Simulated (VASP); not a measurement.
Calculation: PBEsol GGA, VASP's PBE PAW potentials (set 64) (plane waves; VASP).

Gaps are without spin-orbit coupling.

| Property | Result |
|---|---|
| volume per atom | 25.14 Å^3/atom |
| band gap (over mesh and band path) | 0.65 eV |
| smallest direct gap (over mesh and band path) | 0.65 eV |
| Hill bulk modulus | 57.7 GPa |
| Hill shear modulus | 19.5 GPa |

Question: Which relaxed crystal gives these values?
A) KTaO3, Pm-3m (221)
B) Al3GaN4, Pm (6)
C) ZnCdSe2, P3m1 (156)
D) RbCl, Fm-3m (225)

Answer: C, ZnCdSe2, P3m1 (156)
